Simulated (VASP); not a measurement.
# ThSb (P6_3/mmc) in VASP: a series of runs

The runs below take ThSb through single point, relaxation of shape and atoms at fixed volume, with PBEsol.

Program: VASP 6.6.1. These are calculated values, not measurements. Logs are shortened: lines on timing, memory, paths and dates and some standing lists are left out, and cuts for length are marked.

### 1 The crystal as given

It takes space group P6_3/mmc (No. 194, hexagonal). The conventional cell has a = 4.909 Å, b = 4.909 Å, c = 6.843 Å, α = 90.00°, β = 90.00°, γ = 120.00°. Th (site symmetry -6m2) is surrounded by 6 Sb at 3.31 Å. Sb (site symmetry -3m) is surrounded by 6 Th at 3.31 Å and 2 Sb at 3.42 Å.

The cell comes from a database or a generator and needn't be the stable form of this composition.

### 2 Single point, PBEsol

File INCAR:

```
ALGO = Normal
EDIFF = 1E-7
ENCUT = 520
GGA = PS
ISIF = 2
ISMEAR = 0
LASPH = T
LCHARG = F
LREAL = F
LWAVE = F
NBANDS = 25
NELM = 100
PREC = Accurate
SIGMA = 0.05
```

File KPOINTS:

```
k-points
0
Gamma
  4 4 4
```

File POSCAR:

```
ThSb
1.0
    4.9094932526      0.0000000000      0.0000000000
   -2.4547466263      4.2517458764      0.0000000000
    0.0000000000      0.0000000000      6.8426316568
Th Sb
2 2
Direct
    0.3333333333      0.6666666667      0.2500000000
    0.6666666667      0.3333333333      0.7500000000
    0.0000000000      0.0000000000      0.0000000000
    0.0000000000      0.0000000000      0.5000000000
```

Potentials or basis: VASP PAW PBE potentials, release 64 (Th, Sb).

The run is started by

```sh
cat potpaw_PBE.64/Th/POTCAR potpaw_PBE.64/Sb/POTCAR > POTCAR
mpirun -np 1 vasp_std > vasp.out
```

OUTCAR:

```text
EDIFF = 1E-7
   ENCUT = 520
   GGA = PS
   ISIF = 2
   ISMEAR = 0
   LASPH = T
   LREAL = F
   NELM = 100
   PREC = Accurate

 ion  position               nearest neighbor table
   1  0.333  0.667  0.250-   3 3.31   4 3.31   3 3.31   4 3.31   3 3.31   4 3.31
   2  0.667  0.333  0.750-   3 3.31   4 3.31   3 3.31   4 3.31   3 3.31   4 3.31
   3  0.000  0.000  0.000-   1 3.31   2 3.31   1 3.31   2 3.31   2 3.31   1 3.31   4 3.42   4 3.42

   4  0.000  0.000  0.500-   1 3.31   2 3.31   1 3.31   2 3.31   2 3.31   1 3.31   3 3.42   3 3.42

  LATTYP: Found a hexagonal cell.
 ALAT       =     4.9094932526
 C/A-ratio  =     1.3937551810

  Lattice vectors:

 A1 = (   4.9094932526,   0.0000000000,   0.0000000000)
 A2 = (  -2.4547466263,   4.2517458764,   0.0000000000)
 A3 = (   0.0000000000,   0.0000000000,   6.8426316568)

Analysis of symmetry for initial positions (statically):
=====================================================================
 Subroutine PRICEL returns:
 Original cell was already a primitive cell.

 Routine SETGRP: Setting up the symmetry group for a
 hexagonal supercell.

 Subroutine GETGRP returns: Found 24 space group operations
 (whereof 12 operations were pure point group operations)
 out of a pool of 24 trial point group operations.

The static configuration has the point symmetry D_3d.
 The point group associated with its full space group is D_6h.

Analysis of symmetry for dynamics (positions and initial velocities):
=====================================================================
 Subroutine PRICEL returns:
 Original cell was already a primitive cell.

 Routine SETGRP: Setting up the symmetry group for a
 hexagonal supercell.

 Subroutine GETGRP returns: Found 24 space group operations
 (whereof 12 operations were pure point group operations)
 out of a pool of 24 trial point group operations.

The dynamic configuration has the point symmetry D_3d.
 The point group associated with its full space group is D_6h.

 Subroutine INISYM returns: Found 24 space group operations
 (whereof 12 operations are pure point group operations),
 and found     1 'primitive' translations

[... 80 lines left out ...]
   LNONCOLLINEAR =      F non collinear calculations
   LSORBIT =      F    spin-orbit coupling
   LASPH  =      T    aspherical Exc in radial PAW
   ENCUT  =  520.0 eV  38.22 Ry    6.18 a.u.   9.13  9.13 12.72*2*pi/ulx,y,z
   NELM   =    100;   NELMIN=  2; NELMDL= -5     # of ELM steps
   EDIFF  = 0.1E-06   stopping-criterion for ELM
   LREAL  =      F    real-space projection
   EDIFFG = 0.1E-05   stopping-criterion for IOM
   NSW    =      0    number of steps for IOM
   IBRION =     -1    ionic relax: 0-MD 1-quasi-New 2-CG
   NFREE  =      0    steps in history (QN), initial steepest desc. (CG)
   ISIF   =      2    stress and relaxation
   ISYM   =      2    0-nonsym 1-usesym 2-fastsym
   POTIM  = 0.5000    time-step for ionic-motion
   TEBEG  =    0.0;   TEEND  =   0.0 temperature during run
   PSTRESS=    0.0 pullay stress
   NELECT =      34.0000    total number of electrons
   NUPDOWN=      -1.0000    fix difference up-down
   EMIN   =  10.00;   EMAX   =-10.00  energy-range for DOS
   EFERMI =   0.00;   METHOD = LEGACY
   ISMEAR =     0;   SIGMA  =   0.05  broadening in eV -4-tet -1-fermi 0-gaus
   EFERMI_NEDOS =   21; number of points for ismear=-14 and -15
   IALGO  =     38    algorithm
   IMIX   =      4    mixing-type and parameters
     AMIX     =   0.40;   BMIX     =  1.00
     AMIX_MAG =   1.60;   BMIX_MAG =  1.00
  volume/ion in A,a.u.               =      35.71       240.97
  Fermi-wavevector in a.u.,A,eV,Ry     =   1.014594  1.917304 14.005838  1.029400
  Thomas-Fermi vector in A             =   2.147830
   LORBIT       =      0    0 simple, 1 ext, 2 COOP (PROOUT), +10 PAW based schemes
   GGA     = PS    functional components
   LHFCALC =     F    Hartree Fock is set to
   AEXX    =    0.0000 exact exchange contribution
   IVDW    =     0    specifies the selected vdW correction
   LEPSILON=     F    determine dielectric tensor
   LRPA    =     F    only Hartree local field effects (RPA)
 non-spin polarized calculation
 Gauss-broadening in eV      SIGMA  =   0.05
  energy-cutoff  :      520.00
  volume of cell :      142.83
 maximum number of plane-waves:      3874
 NGX is ok and might be reduce to    40
   NGX = 19   NGY = 19   NGZ = 25

 number of electron      34.0000000 magnetization

 Free energy of the ion-electron system (eV)
  ---------------------------------------------------
  ext. energy  EPLUGINS =         0.00000000
  ---------------------------------------------------
  free energy    TOTEN  =       -27.55853224 eV

  energy without entropy =      -27.55590612  energy(sigma->0) =      -27.55721918

 E-fermi :   6.3986     XC(G=0):  -9.7448

 val. band max:        6.3633261144   @ k =   0.0000   0.0000   0.0000
 cond. band min:       6.4073861455   @ k =   0.0000   0.0000   0.0000
 fundamental gap:      0.0440600311
 Fermi energy:         6.3985574399

 k-point     1 :       0.0000    0.0000    0.0000
  band No.  band energies     occupation
      1     -34.2350      2.00000
      2     -34.2224      2.00000
      3     -12.2093      2.00000
      4     -12.0488      2.00000
      5     -12.0488      2.00000
      6     -12.0041      2.00000
[... 325 lines left out ...]
     24       7.6719      0.00000
     25       7.7234      0.00000

------------------------ aborting loop because EDIFF is reached ----------------------------------------

  FORCE on cell =-STRESS in cart. coord.  units (eV):
  Direction    XX          YY          ZZ          XY          YZ          ZX
  --------------------------------------------------------------------------------------
  -------------------------------------------------------------------------------------
  Total       -9.7816202     -9.7816202     -3.8305747      0.0000000      0.0000000      0.0000000
  in kB     -109.7221353   -109.7221353    -42.9682226      0.0000000      0.0000000      0.0000000
  external PRESSURE =     -87.4708311 kB  Pullay stress =       0.0000000 kB

 VOLUME and BASIS-vectors are now :
 -----------------------------------------------------------------------------
  energy-cutoff  :      520.00
  volume of cell :      142.83
      direct lattice vectors                 reciprocal lattice vectors
     4.909493253  0.000000000  0.000000000     0.203687010  0.117598750  0.000000000
    -2.454746626  4.251745876  0.000000000     0.000000000  0.235197500  0.000000000
     0.000000000  0.000000000  6.842631657     0.000000000  0.000000000  0.146142603

 POSITION                                       TOTAL-FORCE (eV/Angst)
 -----------------------------------------------------------------------------------
     -0.00000      2.83450      1.71066        -0.000000     -0.000000      0.000000
      2.45475      1.41725      5.13197        -0.000000      0.000000      0.000000
      0.00000      0.00000      0.00000         0.000000      0.000000      0.000000
      0.00000      0.00000      3.42132         0.000000      0.000000      0.000000
 -----------------------------------------------------------------------------------
    total drift:                               -0.000000      0.000000     -0.000000

  FREE ENERGIE OF THE ION-ELECTRON SYSTEM (eV)
  ---------------------------------------------------
  free  energy   TOTEN  =       -27.5585322386 eV

  energy  without entropy=      -27.5559061188  energy(sigma->0) =      -27.55721918
```

It took 65 s on 1 thread of Intel Xeon Platinum 8488C (Sapphire Rapids), shared host; peak memory 0.29 GiB.

What came out:

- Free energy: -27.5585 eV
- Pressure: -8.7 GPa
- Band gap on the k mesh: none (metal or under the smearing width)

Stress tensor (GPa, compression positive):
```
-10.97   0.00   0.00
  0.00 -10.97   0.00
  0.00   0.00  -4.30
```

Levels at points of the mesh, in eV from the Fermi level:
```csv
k point,band 13,band 14,band 15,band 16,band 17,band 18,band 19,band 20,band 21,band 22
"(0.00, 0.00, 0.00)",-2.97,-1.98,-1.98,-0.79,-0.04,-0.04,0.01,0.01,0.33,0.44
"(0.50, 0.00, 0.00)",-2.84,-2.27,-2.04,-1.25,0.56,0.65,0.83,0.85,0.94,1.13
"(0.00, 0.00, 0.50)",-2.69,-2.69,-2.50,-2.50,0.30,0.30,0.69,0.69,0.69,0.69
"(0.50, 0.00, 0.50)",-2.42,-2.42,-2.31,-2.31,-0.14,-0.14,0.98,0.98,1.09,1.09
```

Caveat: the k mesh is coarse (spacing up to 0.37 Å⁻¹), so the values aren't converged; the PAW data sets were made with another functional, which shifts forces and pressure a little; spin-orbit coupling is left out, which moves the levels of the heavy elements.

### 3 Single point, PBEsol

This run uses another cell than the first one, of 30.99 Å³/atom, 0.868 times its volume.

File INCAR:

```
  PREC = Accurate
  ENCUT = 520
  EDIFF = 1E-6
  ISMEAR = 0
  SIGMA = 0.05
  LREAL = F
  LASPH = T
  NELM = 100
  ALGO = Normal
  ISIF = 2
  LWAVE = F
  LCHARG = T
  GGA = PS
  LELF = T
  LVHAR = T
  NBANDS = 25
```

File KPOINTS:

```
Automatic mesh
0
Gamma
  8 8 4
```

File POSCAR:

```
ThSb
1.0
    4.2915862843      0.0000000000      0.0000000000
   -2.1457931421      3.7166227448      0.0000000000
    0.0000000000      0.0000000000      7.7726950531
Th Sb
2 2
Direct
    0.3333333333      0.6666666667      0.2500000000
    0.6666666667      0.3333333333      0.7500000000
    0.0000000000      0.0000000000      0.0000000000
    0.0000000000      0.0000000000      0.5000000000
```

Potentials or basis: VASP PAW PBE potentials, release 64 (Th, Sb).

The run is started by

```sh
cat potpaw_PBE.64/Th/POTCAR potpaw_PBE.64/Sb/POTCAR > POTCAR
mpirun -np 1 vasp_std > vasp.out
```

It took 93 s on 1 thread of Intel Xeon Platinum 8488C (Sapphire Rapids), shared host; peak memory 0.3 GiB.

The run converged. Its results:

- Free energy: -28.7382 eV
- Pressure: 0.1 GPa
- Band gap on the k mesh: none (metal or under the smearing width)

Levels at points of the mesh, in eV from the Fermi level:
| k point | band 15 | band 16 | band 17 | band 18 | band 19 | band 20 |
| --- | --- | --- | --- | --- | --- | --- |
| (0.00, 0.00, 0.00) | -1.53 | -0.71 | -0.55 | 0.36 | 0.36 | 0.57 |
| (0.50, 0.00, 0.00) | -1.32 | -1.10 | -0.89 | 0.59 | 1.14 | 1.22 |
| (0.00, 0.00, 0.50) | -1.88 | -1.88 | 0.69 | 0.69 | 1.13 | 1.13 |
| (0.50, 0.00, 0.50) | -2.02 | -2.02 | -0.02 | -0.02 | 1.45 | 1.45 |

Caveat: the PAW data sets were made with another functional, which shifts forces and pressure a little; spin-orbit coupling is left out, which moves the levels of the heavy elements.

### 4 Relaxation of shape and atoms at fixed volume, PBEsol

This run uses another cell than the first one, of 30.99 Å³/atom, 0.868 times its volume.

File INCAR:

```
PREC = Accurate
ENCUT = 600
EDIFF = 1E-6
ISMEAR = 0
SIGMA = 0.05
LREAL = F
LASPH = T
NELM = 100
ALGO = Normal
ISIF = 4
LWAVE = F
LCHARG = F
GGA = PS
IBRION = 2
NSW = 60
EDIFFG = -0.01
```

KPOINTS is that of step 3.

File POSCAR:

```
ThSb
1.0
    4.3158285111      0.0000000000      0.0000000000
   -2.1579142555      3.7376171290      0.0000000000
    0.0000000000      0.0000000000      7.6856210499
Th Sb
2 2
Direct
    0.3333333333      0.6666666667      0.2500000000
    0.6666666667      0.3333333333      0.7500000000
    0.0000000000      0.0000000000      0.0000000000
    0.0000000000      0.0000000000      0.5000000000
```

The run is started by

```sh
cat potpaw_PBE.64/Th/POTCAR potpaw_PBE.64/Sb/POTCAR > POTCAR
mpirun -np 1 vasp_std > vasp.out
```

It took 2.7 min on 1 thread of Intel Xeon Platinum 8488C (Sapphire Rapids), shared host; peak memory 0.35 GiB.

It converged, with:

| Item | Value |
| --- | --- |
| Free energy | -28.7383 eV |
| Energy gained by relaxing | 0.9 meV/atom |
| Ionic steps | 3 |
| Pressure after relaxing | 0.0 GPa |
| Band gap on the k mesh | none (metal or under the smearing width) |

The path:
```tsv
step	energy change (eV)	largest force (eV/Å)	pressure (GPa)	volume (Å³)
1	0.0000	0.0000	0.19	123.98
2	-0.0025	0.0000	0.13	123.98
3	-0.0036	0.0000	0.05	123.98
```

Final structure:
```
Th Sb
1.0
     4.28939    0.00000    0.00000
    -2.14469    3.71472    0.00000
     0.00000    0.00000    7.78067
Th Sb
2 2
Cartesian
  0.0000 2.4765 1.9452
  2.1447 1.2382 5.8355
  0.0000 0.0000 7.7807
  0.0000 0.0000 3.8903
```

Levels at points of the mesh, in eV from the Fermi level:
```
           k point  band 13  band 14  band 15  band 16  band 17  band 18  band 19  band 20  band 21
(0.00, 0.00, 0.00)    -2.02    -1.53    -1.53    -0.72    -0.56     0.36     0.36     0.57     0.68
(0.50, 0.00, 0.00)    -2.97    -2.68    -1.32    -1.10    -0.90     0.59     1.13     1.22     1.47
(0.00, 0.00, 0.50)    -1.88    -1.88    -1.88    -1.88     0.69     0.69     1.13     1.13     1.13
(0.50, 0.00, 0.50)    -2.98    -2.98    -2.01    -2.01    -0.02    -0.02     1.45     1.45     1.49
```

Caveat: the PAW data sets were made with another functional, which shifts forces and pressure a little; spin-orbit coupling is left out, which moves the levels of the heavy elements.

### 5 Overview

```tsv
task	cell	k mesh	cutoff (eV)	mesh quality	gap on the mesh (eV)	pressure (GPa)
single point	P6_3/mmc, 35.71 Å³/atom	4 × 4 × 4	520	coarse	none	-8.7
single point	P6_3/mmc, 30.99 Å³/atom	8 × 8 × 4	520	not flagged	none	0.1
relaxation of shape and atoms at fixed volume	relaxed at fixed volume	8 × 8 × 4	600	not flagged	none	0.0
```

Alike in all rows: level PBEsol; potentials or basis VASP PAW PBE potentials, release 64 (Th, Sb); no spin polarisation; smearing gaussian 0.05 eV.

Caveats: some runs use coarse meshes; the PAW data sets were made with another functional, which shifts forces and pressure a little; spin-orbit coupling is left out, which moves the levels of the heavy elements.

Absolute energies hang on the potentials; compare differences alone.
